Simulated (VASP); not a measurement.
Level of theory: PBEsol GGA, VASP's PBE PAW potentials (set 64) (plane waves; VASP 6.6.1).

VASP input:

**INCAR**
```
GGA = PS
LREAL = .FALSE.   # projection in real space or not
PREC = Normal
LASPH = .TRUE.   # aspherical one-centre terms
IDIPOL = 3
SIGMA = 0.05   # width (eV)
DIPOL = 0.5 0.5 0.5
EDIFF = 1E-6
ALGO = Normal
NELM = 100
LDIPOL = .TRUE.
ISMEAR = 0   # Gaussian
LWAVE = .FALSE.
LMAXMIX = 4   # l cut-off of mixed one-centre charges
SYSTEM = GaAs(110) slab
ENCUT = 400   # plane-wave cut-off (eV)
NELMIN = 4
LVHAR = .TRUE.
LCHARG = .FALSE.
LORBIT = 11   # lm-projected
```

File KPOINTS:
```
Automatic mesh
0
Gamma
4 5 1
0 0 0
```

### POSCAR
```
GaAs(110) slab
1
    5.6616752027     0.0000000000     0.0000000000
    0.0000000000     4.0034086144     0.0000000000
    0.0000000000     0.0000000000    27.0412229586
Ga As
6 6
Direct
  0.9437964714   0.0000000000   0.6684999454
  0.5208721521   0.5000000000   0.6149911268
  0.0162258524   0.0000000000   0.5356261109
  0.5162258524   0.5000000000   0.4643738891
  0.0208721521   0.0000000000   0.3850088732
  0.4437964714   0.5000000000   0.3315000546
  0.2696936052   0.0000000000   0.6103249978
  0.7354677496   0.5000000000   0.6947155083
  0.2639441693   0.0000000000   0.4612962840
  0.7639441693   0.5000000000   0.5387037160
  0.2354677496   0.0000000000   0.3052844917
  0.7696936052   0.5000000000   0.3896750022
```

POTCAR, in this order: Ga_d As (PBE.64 set). Program: vasp_std. Read from the step before: WAVECAR.

Output of the run:

OUTCAR:
```
 ion  position               nearest neighbor table
   1  0.944  0.000  0.668-   7 2.42   8 2.43   8 2.43
   2  0.521  0.500  0.615-   7 2.46   7 2.46   8 2.47  10 2.48
   3  0.016  0.000  0.536-   9 2.45  10 2.46  10 2.46   7 2.48
   4  0.516  0.500  0.464-  10 2.45   9 2.46   9 2.46  12 2.48
   5  0.021  0.000  0.385-  12 2.46  12 2.46  11 2.47   9 2.48
   6  0.444  0.500  0.332-  12 2.42  11 2.43  11 2.43
   7  0.270  0.000  0.610-   1 2.42   2 2.46   2 2.46   3 2.48
   8  0.735  0.500  0.695-   1 2.43   1 2.43   2 2.47
   9  0.264  0.000  0.461-   3 2.45   4 2.46   4 2.46   5 2.48
  10  0.764  0.500  0.539-   4 2.45   3 2.46   3 2.46   2 2.48
  11  0.235  0.000  0.305-   6 2.43   6 2.43   5 2.47
  12  0.770  0.500  0.390-   6 2.42   5 2.46   5 2.46   4 2.48
  LATTYP: Found a simple orthorhombic cell.
 ALAT       =     4.0034086144
 B/A-ratio  =     1.4142136734
 C/A-ratio  =     6.7545498257
 Subroutine PRICEL returns:
 Original cell was already a primitive cell.
 Subroutine GETGRP returns: Found  4 space group operations
The static configuration has the point symmetry C_1h.
 The point group associated with its full space group is C_2v.
The dynamic configuration has the point symmetry C_1h.
 Subroutine INISYM returns: Found  4 space group operations
 Subroutine IBZKPT returns following result:
...
```

### OSZICAR
```
       N       E                     dE             d eps       ncg     rms          rms(c)
DAV:   1    -0.525101498886E+02   -0.52510E+02   -0.44047E-05  1624   0.106E-01    0.491E-03
DAV:   2    -0.525101485930E+02    0.12955E-05   -0.15660E-05  1376   0.500E-02    0.213E-03
DAV:   3    -0.525101485791E+02    0.13910E-07   -0.51485E-06  1152   0.159E-02    0.153E-03
DAV:   4    -0.525101486229E+02   -0.43763E-07   -0.12256E-06   760   0.165E-02
   1 F= -.52510149E+02 E0= -.52510149E+02  d E =-.697478E-13
```

### OUTCAR
```
------------------------ aborting loop because EDIFF is reached ----------------------------------------
  FORCE on cell =-STRESS in cart. coord.  units (eV):
  Direction    XX          YY          ZZ          XY          YZ          ZX
  --------------------------------------------------------------------------------------
  Total       -1.6950598     -2.3030247     -0.8519348      0.0000000      0.0000000      0.0000000
  in kB       -4.4309251     -6.0201593     -2.2269769      0.0000000      0.0000000      0.0000000
  external PRESSURE =      -4.2260205 kB  Pullay stress =       0.0000000 kB
  volume of cell :      612.92
      direct lattice vectors                 reciprocal lattice vectors
     5.661675203  0.000000000  0.000000000     0.176626169  0.000000000  0.000000000
     0.000000000  4.003408614  0.000000000     0.000000000  0.249787143  0.000000000
     0.000000000  0.000000000 27.041222959     0.000000000  0.000000000  0.036980576
 POSITION                                       TOTAL-FORCE (eV/Angst)
 -----------------------------------------------------------------------------------
      5.34347      0.00000     18.07706         0.001294      0.000000     -0.019899
      2.94901      2.00170     16.63011         0.006933      0.000000      0.006202
      0.09187      0.00000     14.48399         0.000978      0.000000     -0.000660
      2.92270      2.00170     12.55724         0.000978      0.000000      0.000660
      0.11817      0.00000     10.41111         0.006933      0.000000     -0.006202
      2.51263      2.00170      8.96417         0.001294      0.000000      0.019899
      1.52692      0.00000     16.50393        -0.014935      0.000000     -0.014727
      4.16398      2.00170     18.78596        -0.000303      0.000000     -0.014929
      1.49437      0.00000     12.47402         0.006032      0.000000      0.001262
      4.32520      2.00170     14.56721         0.006032      0.000000     -0.001262
      1.33314      0.00000      8.25527        -0.000303      0.000000      0.014929
      4.35776      2.00170     10.53729        -0.014935      0.000000      0.014727
 -----------------------------------------------------------------------------------
    total drift:                                0.003867      0.000000     -0.000033
  FREE ENERGIE OF THE ION-ELECTRON SYSTEM (eV)
  ---------------------------------------------------
  free  energy   TOTEN  =       -52.5101486229 eV

  energy  without entropy=      -52.5101486229  energy(sigma->0) =      -52.51014862

 total charge

# of ion       s       p       d       tot
------------------------------------------
    1        0.950   0.689   9.975  11.613
    2        0.881   0.781   9.993  11.655
    3        0.884   0.788   9.991  11.663
    4        0.884   0.788   9.991  11.663
    5        0.881   0.781   9.993  11.655
    6        0.950   0.689   9.975  11.613
    7        1.216   1.580   0.031   2.827
    8        1.263   1.484   0.027   2.774
    9        1.215   1.576   0.031   2.822
   10        1.215   1.576   0.031   2.822
   11        1.263   1.484   0.027   2.774
   12        1.216   1.580   0.031   2.827
--------------------------------------------------
tot         12.819  13.795  60.094  86.708
```
(Selected blocks of OUTCAR.)

File OUTCAR:
```
 val. band max:       -1.0548950461   @ k =   0.0000   0.0000   0.0000

 cond. band min:      -0.1643577425   @ k =   0.0000   0.4000   0.0000


 Fermi energy:        -0.8113274902

 k-point     1 :       0.0000    0.0000    0.0000
  band No.  band energies     occupation
      1     -16.0003      2.00000
      2     -16.0001      2.00000
      3     -15.9169      2.00000
      4     -15.9153      2.00000
      5     -15.8765      2.00000
      6     -15.8719      2.00000
      7     -15.8676      2.00000
      8     -15.8676      2.00000
      9     -15.8500      2.00000
     10     -15.8169      2.00000
     11     -15.8157      2.00000
     12     -15.8156      2.00000
     13     -15.7908      2.00000
     14     -15.7694      2.00000
     15     -15.7659      2.00000
     16     -15.7605      2.00000
     17     -15.7496      2.00000
     18     -15.7454      2.00000
     19     -15.7325      2.00000
     20     -15.7280      2.00000
     21     -15.7264      2.00000
     22     -15.7227      2.00000
     23     -15.7160      2.00000
     24     -15.7024      2.00000
     25     -15.7024      2.00000
     26     -15.6978      2.00000
     27     -15.6857      2.00000
     28     -15.6836      2.00000
     29     -15.6788      2.00000
     30     -15.6774      2.00000
     31     -13.5213      2.00000
     32     -13.0325      2.00000
     33     -12.2553      2.00000
     34     -11.6069      2.00000
     35     -11.2454      2.00000
     36     -11.1780      2.00000
     37      -7.7152      2.00000
     38      -7.3293      2.00000
     39      -6.4761      2.00000
     40      -5.7514      2.00000
     41      -4.7336      2.00000
     42      -4.4506      2.00000
     43      -4.3859      2.00000
     44      -3.6627      2.00000
     45      -3.5211      2.00000
     46      -3.1319      2.00000
     47      -3.1010      2.00000
     48      -2.7321      2.00000
     49      -2.4734      2.00000
     50      -1.7998      2.00000
     51      -1.6107      2.00000
...
```

This is a static run at fixed atoms and cell: its electronic loop converged, and forces of up to about 0.02 eV/Å remain on the atoms.

The cell is a thin slab with vacuum, built from GaAs (zinc blende): (110) face.
